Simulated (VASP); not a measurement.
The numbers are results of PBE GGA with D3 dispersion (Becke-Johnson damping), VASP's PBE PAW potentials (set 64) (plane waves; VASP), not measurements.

Input for VASP

### INCAR
```
ISMEAR=0   # Gaussian
ALGO=Normal   # blocked Davidson
SIGMA=0.05
GGA=PE   # PBE
IBRION=2
LASPH=.True.
ISIF=4   # ions and shape, fixed volume
SYSTEM=HfS2, 1 layers
LCHARG=.False.
LREAL=.False.
LMAXMIX=6   # l cut-off of mixed one-centre charges
ENCUT=400   # plane-wave cut-off (eV)
NELM=100   # most electronic steps
NELMIN=4
SYMPREC=1E-4
EDIFF=1E-5
EDIFFG=-0.03   # ionic stop
LWAVE=.True.
NSW=60   # most ionic steps
IVDW=12   # D3, Becke-Johnson
PREC=Normal
```

**KPOINTS**
```
Automatic mesh
0
Gamma
12 12 1
0 0 0
```

File POSCAR:
```
HfS2, 1 layers
1
    3.6300000000     0.0000000000     0.0000000000
   -1.8150000000     3.1436720000     0.0000000000
    0.0000000000     0.0000000000    18.9250000000
S Hf
2 1
Direct
  0.6666670000   0.3333330000   0.4227210000
  0.3333330000   0.6666670000   0.5772790000
  0.0000000000   0.0000000000   0.5000000000
```

POTCAR, in this order: S Hf_pv (PBE.64 set). Program: vasp_std.

What VASP printed:

File OSZICAR:
```
       N       E                     dE             d eps       ncg     rms          rms(c)
DAV:   1     0.987908427952E+02    0.98791E+02   -0.89810E+03   722   0.901E+02
DAV:   2    -0.133958191107E+02   -0.11219E+03   -0.11061E+03   747   0.188E+02
DAV:   3    -0.246189973922E+02   -0.11223E+02   -0.11155E+02   808   0.595E+01
DAV:   4    -0.247888591999E+02   -0.16986E+00   -0.16968E+00   832   0.892E+00
DAV:   5    -0.247936460339E+02   -0.47868E-02   -0.47864E-02   802   0.139E+00    0.485E+01
DAV:   6    -0.230322806375E+02    0.17614E+01   -0.59228E+00   717   0.121E+01    0.367E+01
DAV:   7    -0.230516613546E+02   -0.19381E-01   -0.24635E+00   745   0.982E+00    0.833E+00
DAV:   8    -0.229216903158E+02    0.12997E+00   -0.57347E-01   668   0.478E+00    0.247E+00
DAV:   9    -0.229204957626E+02    0.11946E-02   -0.58661E-02   874   0.152E+00    0.891E-01
DAV:  10    -0.229200143042E+02    0.48146E-03   -0.55088E-03   771   0.406E-01    0.245E-01
DAV:  11    -0.229197260269E+02    0.28828E-03   -0.11424E-03   810   0.181E-01    0.277E-01
DAV:  12    -0.229197051208E+02    0.20906E-04   -0.14825E-04   785   0.671E-02    0.160E-01
DAV:  13    -0.229197876519E+02   -0.82531E-04   -0.10102E-04   766   0.551E-02    0.494E-02
DAV:  14    -0.229199175043E+02   -0.12985E-03   -0.86201E-05   731   0.395E-02    0.428E-02
DAV:  15    -0.229200005032E+02   -0.82999E-04   -0.79406E-06   572   0.133E-02    0.354E-02
DAV:  16    -0.229200408596E+02   -0.40356E-04   -0.49524E-06   621   0.781E-03    0.182E-02
DAV:  17    -0.229200726294E+02   -0.31770E-04   -0.51487E-06   586   0.935E-03    0.108E-02
DAV:  18    -0.229200903916E+02   -0.17762E-04   -0.58726E-07   530   0.390E-03    0.779E-03
DAV:  19    -0.229201110858E+02   -0.20694E-04   -0.10625E-06   523   0.345E-03    0.571E-03
DAV:  20    -0.229201197341E+02   -0.86483E-05   -0.38553E-07   530   0.246E-03
   1 F= -.23600638E+02 E0= -.23600638E+02  d E =-.236006E+02
       N       E                     dE             d eps       ncg     rms          rms(c)
DAV:   1    -0.229207877433E+02   -0.67666E-03   -0.25255E-01   584   0.262E+00    0.638E-01
DAV:   2    -0.229214943969E+02   -0.70665E-03   -0.12082E-02   661   0.677E-01    0.361E-01
DAV:   3    -0.229214179278E+02    0.76469E-04   -0.37556E-04   855   0.130E-01    0.151E-01
DAV:   4    -0.229214005214E+02    0.17406E-04   -0.98984E-05   801   0.541E-02    0.517E-02
DAV:   5    -0.229213998818E+02    0.63954E-06   -0.59611E-06   530   0.170E-02
   2 F= -.23603839E+02 E0= -.23603839E+02  d E =-.320122E-02
       N       E                     dE             d eps       ncg     rms          rms(c)
DAV:   1    -0.229199468239E+02    0.14537E-02   -0.23825E-01   570   0.255E+00    0.621E-01
DAV:   2    -0.229206220185E+02   -0.67519E-03   -0.11529E-02   619   0.663E-01    0.356E-01
DAV:   3    -0.229205469462E+02    0.75072E-04   -0.35901E-04   855   0.128E-01    0.150E-01
DAV:   4    -0.229205288838E+02    0.18062E-04   -0.95978E-05   794   0.536E-02    0.519E-02
DAV:   5    -0.229205310457E+02   -0.21619E-05   -0.68505E-06   495   0.178E-02
   3 F= -.23604831E+02 E0= -.23604831E+02  d E =-.419307E-02
       N       E                     dE             d eps       ncg     rms          rms(c)
DAV:   1    -0.229219979489E+02   -0.14691E-02   -0.18990E-01   577   0.293E+00    0.525E-01
DAV:   2    -0.229194987351E+02    0.24992E-02   -0.97648E-03   661   0.683E-01    0.242E-01
DAV:   3    -0.229189802905E+02    0.51844E-03   -0.11274E-03   806   0.188E-01    0.109E-01
DAV:   4    -0.229188127493E+02    0.16754E-03   -0.16579E-04   816   0.757E-02    0.666E-02
DAV:   5    -0.229186913995E+02    0.12135E-03   -0.14825E-04   773   0.660E-02    0.280E-02
DAV:   6    -0.229186865822E+02    0.48173E-05   -0.14733E-05   614   0.236E-02
   4 F= -.23605707E+02 E0= -.23605707E+02  d E =-.876459E-03
       N       E                     dE             d eps       ncg     rms          rms(c)
DAV:   1    -0.229277614074E+02   -0.90700E-02   -0.87717E-01   570   0.630E+00    0.112E+00
DAV:   2    -0.229161469363E+02    0.11614E-01   -0.46120E-02   668   0.148E+00    0.524E-01
DAV:   3    -0.229138986401E+02    0.22483E-02   -0.50294E-03   799   0.398E-01    0.237E-01
DAV:   4    -0.229131380630E+02    0.76058E-03   -0.77976E-04   781   0.163E-01    0.145E-01
DAV:   5    -0.229125960628E+02    0.54200E-03   -0.68953E-04   773   0.143E-01    0.626E-02
DAV:   6    -0.229125219891E+02    0.74074E-04   -0.83763E-05   823   0.523E-02    0.279E-02
DAV:   7    -0.229125241547E+02   -0.21655E-05   -0.45589E-05   758   0.294E-02
   5 F= -.23605426E+02 E0= -.23605426E+02  d E =-.594825E-03
```

**OUTCAR**
```
------------------------ aborting loop because EDIFF is reached ----------------------------------------
 Edisp (eV)   -0.69290
  FORCE on cell =-STRESS in cart. coord.  units (eV):
  Direction    XX          YY          ZZ          XY          YZ          ZX
  --------------------------------------------------------------------------------------
  Total       0.15849     0.15849     0.03797    -0.00000    -0.00000     0.00000
  in kB       1.17577     1.17577     0.28171    -0.00000    -0.00000     0.00000
  external pressure =        0.88 kB  Pullay stress =        0.00 kB
  volume of cell :      215.96
      direct lattice vectors                 reciprocal lattice vectors
     3.602064942  0.000000000 -0.000000000     0.277618537  0.160283147 -0.000000000
    -1.801032471  3.119479554 -0.000000000    -0.000000000  0.320566294  0.000000000
     0.000000000  0.000000000 19.219675825     0.000000000  0.000000000  0.052030014
  FREE ENERGIE OF THE ION-ELECTRON SYSTEM (eV)
  ---------------------------------------------------
  free  energy   TOTEN  =       -23.6054255476 eV

  energy  without entropy=      -23.6054255476  energy(sigma->0) =      -23.60542555

 reached required accuracy - stopping structural energy minimisation
```
(Selected blocks of OUTCAR.)

**CONTCAR**
```
HfS2, 1 layers
   1.00000000000000
     3.6020649415612032    0.0000000000000000   -0.0000000000000000
    -1.8010324707806016    3.1194795538829081   -0.0000000000000000
     0.0000000000000000    0.0000000000000000   19.2196758253618931
  S               Hf
     2     1
Direct
     0.6666669999999968    0.3333330000000032    0.4241653846291183
     0.3333330000000032    0.6666669999999968    0.5758346153708815
     0.0000000000000000    0.0000000000000000    0.5000000000000000
```

The cell is a sheet with vacuum, built from HfS2 (1T layered).
